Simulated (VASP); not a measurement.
All values below come from LDA (Ceperley-Alder, Perdew-Zunger), VASP's LDA PAW potentials (set 64) (plane waves; VASP).

A VASP calculation is set up with these files.

File POSCAR:
```
PtS2
1.0
  3.4745710000   0.0000000000   0.0000000000
 -1.7372860000   3.0090670000   0.0000000000
  0.0000000000   0.0000000000   5.4800910000
Pt S
1 2
Cartesian
  0.0000000000   0.0000000000   0.0000000000
  1.7372870706   1.0030213303   4.2726077491
 -0.0000020706   2.0060456697   1.2074832509
```

### INCAR
```
EDIFF = 1E-8
LREAL = .FALSE.
LMAXMIX = 6   ! l cut-off of mixed one-centre charges
LWAVE = .FALSE.
LCHARG = .FALSE.
SIGMA = 0.01   ! width (eV)
ALGO = Normal
LEPSILON = .TRUE.
NSW = 1   ! most ionic steps
PREC = Accurate
LASPH = .TRUE.   ! aspherical one-centre terms
ISMEAR = 0   ! Gaussian
SYSTEM = PtS2
IBRION = 8   ! DFPT with symmetry
ENCUT = 300   ! plane-wave cut-off (eV)
ISIF = 2   ! forces and stress, cell fixed
NELM = 100
```

File KPOINTS:
```
Automatic mesh
0
Gamma
7 7 4
0 0 0
```

POTCAR, in this order: Pt S (LDA.64 set). Program: vasp_std.

At this cut-off the stress carries a Pulay error, which pulls relaxed volumes low.

Problem. Predict the energy per atom (σ→0), pressure, largest force.

Solution. 
```
Item                           Result
---------------------  --------------
energy per atom (σ→0)  -6.030 eV/atom
pressure                    37.2 kbar
largest force              0.490 eV/Å
```

OSZICAR:
```
...
RMM:   8    -0.120055359538E+00    0.73242E-06   -0.16767E-08  1418   0.698E-04    0.444E-04
RMM:   9    -0.120054629310E+00    0.73023E-06   -0.12795E-08  1413   0.305E-04    0.111E-04
RMM:  10    -0.120054815556E+00   -0.18625E-06   -0.85956E-08  1450   0.744E-05    0.286E-05
RMM:  11    -0.120054942334E+00   -0.12678E-06    0.10229E-07  1412   0.381E-05    0.637E-06
RMM:  12    -0.120054928783E+00    0.13551E-07   -0.41550E-09  1490   0.179E-05    0.357E-06
RMM:  13    -0.120054918700E+00    0.10083E-07   -0.31005E-08  1315   0.156E-05    0.717E-07
RMM:  14    -0.120054921976E+00   -0.32762E-08   -0.29232E-08   797   0.130E-05    0.312E-07
 Linear response finished
```

The structure is a computed database's layered PtS2 entry (P-3m1) with its cell scaled on purpose, so the pressure and forces aren't those of the equilibrium crystal; how the phase stands against other phases isn't given here. The cell was not relaxed at this level. The run is one of a series of settings (EDIFF = 1E-8, GGA removed, IBRION = 8, ISMEAR = 0, LEPSILON = .TRUE., NSW = 1, POTCAR Pt S (LDA.64 set) against the base run), some of them coarse on purpose.
